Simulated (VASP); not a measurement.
# GdBRh3 (P1) in VASP: single point with PBEsol+U

Aim: the single point of GdBRh3 with PBEsol+U.

Program: VASP 6.6.1. These are calculated values, not measurements. Logs are shortened: lines on timing, memory, paths and dates and some standing lists are left out, and cuts for length are marked.

**1. The cell of the first run**

The typed cell holds 5 atoms: a = 4.180 Å, b = 4.239 Å, c = 4.225 Å, α = 90.05°, β = 89.73°, γ = 89.85°.

**2. Single point, PBEsol+U, collinear spin, ferromagnetic start**

INCAR reads:

```
SYSTEM = GdBRh3
PREC = Accurate
ENCUT = 520
EDIFF = 1E-6
ISMEAR = -1
SIGMA = 0.0721
LREAL = .False.
LASPH = .True.
NELM = 150
ALGO = Normal
ISIF = 2
LWAVE = .False.
LCHARG = .False.
ISPIN = 2
MAGMOM = 0 0 0 0 -7
LORBIT = 11
LMAXMIX = 6
LDAU = .True.
LDAUTYPE = 2
LDAUL = -1 -1 3
LDAUU = 0 0 7.39
LDAUJ = 0 0 0
LDAUPRINT = 1
GGA = PS
NBANDS = 45
```

KPOINTS reads:

```
Automatic mesh
0
Gamma
  4 4 4
  0 0 0.5
```

POSCAR reads:

```
GdBRh3
1.0
    4.1800090000      0.0054740000      0.0098620000
    0.0054740000      4.2387260000     -0.0020020000
    0.0098620000     -0.0020020000      4.2251390000
Rh B Gd
3 1 1
Direct
    0.9967860000      0.4675550000      0.4843420000
    0.4942800000      0.0047440000      0.5108930000
    0.4651640000      0.4955210000      0.0203220000
    0.5002240000      0.4593350000      0.5253650000
    0.0010010000      0.9930280000      0.9868820000
```

Potentials or basis: VASP PAW PBE potentials, release 64 (Rh_pv, B, Gd).

On the command line:

```sh
cat potpaw_PBE.64/Rh_pv/POTCAR potpaw_PBE.64/B/POTCAR potpaw_PBE.64/Gd/POTCAR > POTCAR
mpirun -np 1 vasp_std > vasp.out
```

OUTCAR:

```text
SYSTEM = GdBRh3
   PREC = Accurate
   ENCUT = 520
   EDIFF = 1E-6
   ISMEAR = -1
   LREAL = .False.
   LASPH = .True.
   NELM = 150
   ISIF = 2
   ISPIN = 2
   LORBIT = 11
   GGA = PS

 ion  position               nearest neighbor table
   1  0.997  0.468  0.484-   4 2.08   4 2.11   3 2.77   2 2.86   2 2.88   5 2.91   5 2.93   3 2.97
                             3 3.00   5 3.06   5 3.08   2 3.09   2 3.10   3 3.17
   2  0.494  0.005  0.511-   4 1.93   4 2.31   1 2.86   5 2.87   1 2.88   5 2.93   3 2.94   3 2.99
                             3 2.99   5 3.03   3 3.05   5 3.06   1 3.09   1 3.10
   3  0.465  0.496  0.020-   4 2.10   4 2.15   1 2.77   5 2.87   5 2.89   2 2.94   1 2.97   2 2.99
                             2 2.99   1 3.00   2 3.05   5 3.08   5 3.09   1 3.17
   4  0.500  0.459  0.525-   2 1.93   1 2.08   3 2.10   1 2.11   3 2.15   2 2.31
   5  0.001  0.993  0.987-   3 2.87   2 2.87   3 2.89   1 2.91   1 2.93   2 2.93   2 3.03   2 3.06
                             1 3.06   1 3.08   3 3.08   3 3.09

  LATTYP: Found a triclinic cell.
 ALAT       =     4.1800242181
 B/A-ratio  =     1.4223266913
 C/A-ratio  =     1.0107958144
 COS(alpha) =     0.0039717799
 COS(beta)  =     0.0046927985
 COS(gamma) =     0.7012197877

  Lattice vectors:

 A1 = (  -4.1800090000,  -0.0054740000,  -0.0098620000)
 A2 = (  -4.1745350000,   4.2332520000,  -0.0118640000)
 A3 = (  -0.0098620000,   0.0020020000,  -4.2251390000)

Analysis of symmetry for initial positions (statically):
=====================================================================
 Subroutine PRICEL returns:
 Original cell was already a primitive cell.

 Routine SETGRP: Setting up the symmetry group for a
 triclinic supercell.

 Subroutine GETGRP returns: Found  1 space group operations
 (whereof  1 operations were pure point group operations)
 out of a pool of  2 trial point group operations.

The static configuration has the point symmetry C_1 .

Analysis of symmetry for dynamics (positions and initial velocities):
=====================================================================
 Subroutine PRICEL returns:
 Original cell was already a primitive cell.

 Routine SETGRP: Setting up the symmetry group for a
 triclinic supercell.

 Subroutine GETGRP returns: Found  1 space group operations
 (whereof  1 operations were pure point group operations)
 out of a pool of  2 trial point group operations.

The dynamic configuration has the point symmetry C_1 .

Analysis of structural, dynamic, and magnetic symmetry:
=====================================================================
 Subroutine PRICEL returns:
 Original cell was already a primitive cell.

 Routine SETGRP: Setting up the symmetry group for a
 triclinic supercell.

 Subroutine GETGRP returns: Found  1 space group operations
 (whereof  1 operations were pure point group operations)
 out of a pool of  2 trial point group operations.

The overall configuration has the point symmetry C_1 .

 Subroutine INISYM returns: Found  1 space group operations
 (whereof  1 operations are pure point group operations),
 and found     1 'primitive' translations

[... 153 lines left out ...]
 -0.0000 -0.0000 -0.0000  0.0001  0.0009 -0.0000  0.0048

spin component  2

  0.9918  0.0000  0.0003  0.0000 -0.0000 -0.0000  0.0000
  0.0000  0.9919 -0.0000  0.0000 -0.0000 -0.0000  0.0000
  0.0003 -0.0000  0.9917 -0.0000 -0.0000 -0.0000 -0.0000
  0.0000  0.0000 -0.0000  0.9920 -0.0000 -0.0000  0.0001
 -0.0000 -0.0000 -0.0000 -0.0000  0.9917 -0.0000 -0.0003
 -0.0000 -0.0000 -0.0000 -0.0000 -0.0000  0.9914  0.0000
  0.0000  0.0000 -0.0000  0.0001 -0.0003  0.0000  0.9918

 occupancies and eigenvectors

  o =  0.0032  v =  0.0355 -0.9974 -0.0101  0.0584 -0.0110  0.0081 -0.0126  0.0000  0.0000  0.0000  0.0000  0.0000  0.0000  0.0000      0.0000  0.0000  0.0000  0.0000  0.0000  0.0000  0.0000  0.0000  0.0000  0.0000  0.0000  0.0000  0.0000  0.0000
  o =  0.0039  v =  0.1526 -0.0414  0.1091 -0.7408 -0.3886 -0.0313  0.5121  0.0000  0.0000  0.0000  0.0000  0.0000  0.0000  0.0000      0.0000  0.0000  0.0000  0.0000  0.0000  0.0000  0.0000  0.0000  0.0000  0.0000  0.0000  0.0000  0.0000  0.0000
  o =  0.0041  v = -0.7538 -0.0209 -0.5832  0.0201 -0.1905 -0.0452  0.2291  0.0000  0.0000  0.0000  0.0000  0.0000  0.0000  0.0000      0.0000  0.0000  0.0000  0.0000  0.0000  0.0000  0.0000  0.0000  0.0000  0.0000  0.0000  0.0000  0.0000  0.0000
  o =  0.0042  v =  0.1821  0.0424  0.1454  0.6675 -0.4562  0.0155  0.5385  0.0000  0.0000  0.0000  0.0000  0.0000  0.0000  0.0000      0.0000  0.0000  0.0000  0.0000  0.0000  0.0000  0.0000  0.0000  0.0000  0.0000  0.0000  0.0000  0.0000  0.0000
  o =  0.0057  v =  0.1998  0.0112 -0.1999  0.0169 -0.3536 -0.8354 -0.3110  0.0000  0.0000  0.0000  0.0000  0.0000  0.0000  0.0000      0.0000  0.0000  0.0000  0.0000  0.0000  0.0000  0.0000  0.0000  0.0000  0.0000  0.0000  0.0000  0.0000  0.0000
  o =  0.0058  v =  0.5749  0.0293 -0.7643 -0.0019  0.0494  0.2828  0.0458  0.0000  0.0000  0.0000  0.0000  0.0000  0.0000  0.0000      0.0000  0.0000  0.0000  0.0000  0.0000  0.0000  0.0000  0.0000  0.0000  0.0000  0.0000  0.0000  0.0000  0.0000
  o =  0.0059  v = -0.0600  0.0133  0.0513 -0.0393 -0.6906  0.4677 -0.5444  0.0000  0.0000  0.0000  0.0000  0.0000  0.0000  0.0000      0.0000  0.0000  0.0000  0.0000  0.0000  0.0000  0.0000  0.0000  0.0000  0.0000  0.0000  0.0000  0.0000  0.0000
  o =  0.9914  v =  0.0000  0.0000  0.0000  0.0000  0.0000  0.0000  0.0000  0.1020 -0.0273 -0.1874 -0.0149 -0.3280 -0.8893 -0.2347      0.0000  0.0000  0.0000  0.0000  0.0000  0.0000  0.0000  0.0000  0.0000  0.0000  0.0000  0.0000  0.0000  0.0000
  o =  0.9915  v =  0.0000  0.0000  0.0000  0.0000  0.0000  0.0000  0.0000  0.1556 -0.0261 -0.1876  0.0360 -0.6557  0.4463 -0.5563      0.0000  0.0000  0.0000  0.0000  0.0000  0.0000  0.0000  0.0000  0.0000  0.0000  0.0000  0.0000  0.0000  0.0000
  o =  0.9915  v =  0.0000  0.0000  0.0000  0.0000  0.0000  0.0000  0.0000 -0.5847  0.0139  0.7440  0.0230 -0.2493 -0.0834 -0.1866      0.0000  0.0000  0.0000  0.0000  0.0000  0.0000  0.0000  0.0000  0.0000  0.0000  0.0000  0.0000  0.0000  0.0000
  o =  0.9919  v =  0.0000  0.0000  0.0000  0.0000  0.0000  0.0000  0.0000  0.0122 -0.9031  0.0370 -0.1923 -0.2251  0.0264  0.3074      0.0000  0.0000  0.0000  0.0000  0.0000  0.0000  0.0000  0.0000  0.0000  0.0000  0.0000  0.0000  0.0000  0.0000
  o =  0.9920  v =  0.0000  0.0000  0.0000  0.0000  0.0000  0.0000  0.0000 -0.0486 -0.4097 -0.0288  0.6436  0.4317 -0.0311 -0.4768      0.0000  0.0000  0.0000  0.0000  0.0000  0.0000  0.0000  0.0000  0.0000  0.0000  0.0000  0.0000  0.0000  0.0000
  o =  0.9921  v =  0.0000  0.0000  0.0000  0.0000  0.0000  0.0000  0.0000 -0.6255  0.0680 -0.5020  0.4052 -0.2590  0.0294  0.3462      0.0000  0.0000  0.0000  0.0000  0.0000  0.0000  0.0000  0.0000  0.0000  0.0000  0.0000  0.0000  0.0000  0.0000
  o =  0.9921  v =  0.0000  0.0000  0.0000  0.0000  0.0000  0.0000  0.0000  0.4793  0.1014  0.3492  0.6185 -0.3100 -0.0229  0.3986      0.0000  0.0000  0.0000  0.0000  0.0000  0.0000  0.0000  0.0000  0.0000  0.0000  0.0000  0.0000  0.0000  0.0000

 number of electron      66.0000000 magnetization      -6.9548888

 Free energy of the ion-electron system (eV)
  ---------------------------------------------------
  ext. energy  EPLUGINS =         0.00000000
  ---------------------------------------------------
  free energy    TOTEN  =       -46.40596499 eV

  energy without entropy =      -46.33547368  energy(sigma->0) =      -46.37071934

 E-fermi :   7.8954     XC(G=0): -12.9129

 val. band max:        7.8904814112   @ k =  -0.2500   0.2500   0.3750
 cond. band min:       7.8959242555   @ k =   0.5000   0.0000   0.1250
 fundamental gap:      0.0054428443
 Fermi energy:         7.8954401125

 spin component 1

 k-point     1 :       0.0000    0.0000    0.1250
  band No.  band energies     occupation
      1     -38.4674      1.00000
      2     -38.4203      1.00000
      3     -38.3473      1.00000
      4     -37.9470      1.00000
      5     -37.9429      1.00000
      6     -37.9297      1.00000
[... 2297 lines left out ...]
     44      13.7865      0.00000
     45      15.1461      0.00000

 [... further k-points ...]

------------------------ aborting loop because EDIFF is reached ----------------------------------------

  FORCE on cell =-STRESS in cart. coord.  units (eV):
  Direction    XX          YY          ZZ          XY          YZ          ZX
  --------------------------------------------------------------------------------------
  -------------------------------------------------------------------------------------
  Total       -1.0276899     -0.9052210     -2.3311426     -0.0227777      0.0719281     -0.6188745
  in kB      -21.9949172    -19.3738026    -49.8917896     -0.4874947      1.5394250    -13.2453321
  external PRESSURE =     -30.4201698 kB  Pullay stress =       0.0000000 kB

 VOLUME and BASIS-vectors are now :
 -----------------------------------------------------------------------------
  energy-cutoff  :      520.00
  volume of cell :       74.86
      direct lattice vectors                 reciprocal lattice vectors
     4.180009000  0.005474000  0.009862000     0.239235657 -0.000309219 -0.000558552
     0.005474000  4.238726000 -0.002002000    -0.000309219  0.235920396  0.000112508
     0.009862000 -0.002002000  4.225139000    -0.000558552  0.000112508  0.236679961

 POSITION                                       TOTAL-FORCE (eV/Angst)
 -----------------------------------------------------------------------------------
      4.17391      1.98632      2.05531        -0.244762      0.848914      0.448295
      2.07116      0.02179      2.16346        -0.063723     -2.469877     -0.497396
      1.94730      2.10288      0.08946         0.917992     -0.013686     -0.331026
      2.09864      1.94868      2.22375        -0.034608      1.936335     -0.026622
      0.01935      4.20720      4.16774        -0.574900     -0.301686      0.406750
 -----------------------------------------------------------------------------------
    total drift:                               -0.000625     -0.000048      0.000818

  FREE ENERGIE OF THE ION-ELECTRON SYSTEM (eV)
  ---------------------------------------------------
  free  energy   TOTEN  =       -46.4059649935 eV

  energy  without entropy=      -46.3354736805  energy(sigma->0) =      -46.37071934

 total charge

# of ion       s       p       d       f       tot
--------------------------------------------------
    1        0.378   6.268   7.258   0.000  13.904
    2        0.377   6.266   7.288   0.000  13.931
    3        0.371   6.258   7.259   0.000  13.888
    4        0.747   1.139   0.000   0.000   1.887
    5        2.062   5.605   0.574   6.968  15.209
--------------------------------------------------
tot          3.935  25.537  22.378   6.968  58.818

 magnetization (x)

# of ion       s       p       d       f       tot
--------------------------------------------------
    1       -0.001  -0.005   0.086   0.000   0.080
    2       -0.001  -0.005   0.088   0.000   0.081
    3        0.000  -0.006   0.091   0.000   0.085
    4        0.000  -0.001   0.000   0.000  -0.001
    5       -0.003   0.067  -0.072  -6.905  -6.913
--------------------------------------------------
tot         -0.005   0.049   0.194  -6.905  -6.667
```

Run time: 4.2 min. Hardware: 1 thread of AMD EPYC 7R13 (Zen 3), shared host; peak memory 0.29 GiB.

Results:

- Free energy: -46.4060 eV
- Pressure: -3.0 GPa
- Largest force: 2.520 eV/Å
- Net moment: -6.95 μB per cell
- Site moments: Rh +0.08, +0.09 (each value once); B -0.00; Gd -6.91 μB
- Valence electrons inside the program's atomic spheres: Rh 13.90, 13.93, 13.89; B 1.89; Gd 15.21

Forces in eV/Å, atoms in the order of the input:
```
Rh  -0.245  0.849  0.448
Rh  -0.064 -2.470 -0.497
Rh   0.918 -0.014 -0.331
B   -0.035  1.936 -0.027
Gd  -0.575 -0.302  0.407
```

Stress tensor (GPa, compression positive):
```
-2.20 -0.05 -1.32
-0.05 -1.94  0.15
-1.32  0.15 -4.99
```

Eigenvalues of the final occupation matrices:
| site | spin | trace | eigenvalues |
| --- | --- | --- | --- |
| site 5 f | 1 | 0.03 | 0.00 0.00 0.00 0.00 0.01 0.01 0.01 |
| site 5 f | 2 | 6.94 | 0.99 0.99 0.99 0.99 0.99 0.99 0.99 |

Caveat: the k points lie up to 0.38 Å⁻¹ apart; the PAW data sets were made with another functional, which shifts forces and pressure a little; spin-orbit coupling is left out, which moves the levels of the heavy elements; a cell with one magnetic atom can't hold antiferromagnetic order, which such compounds often take.
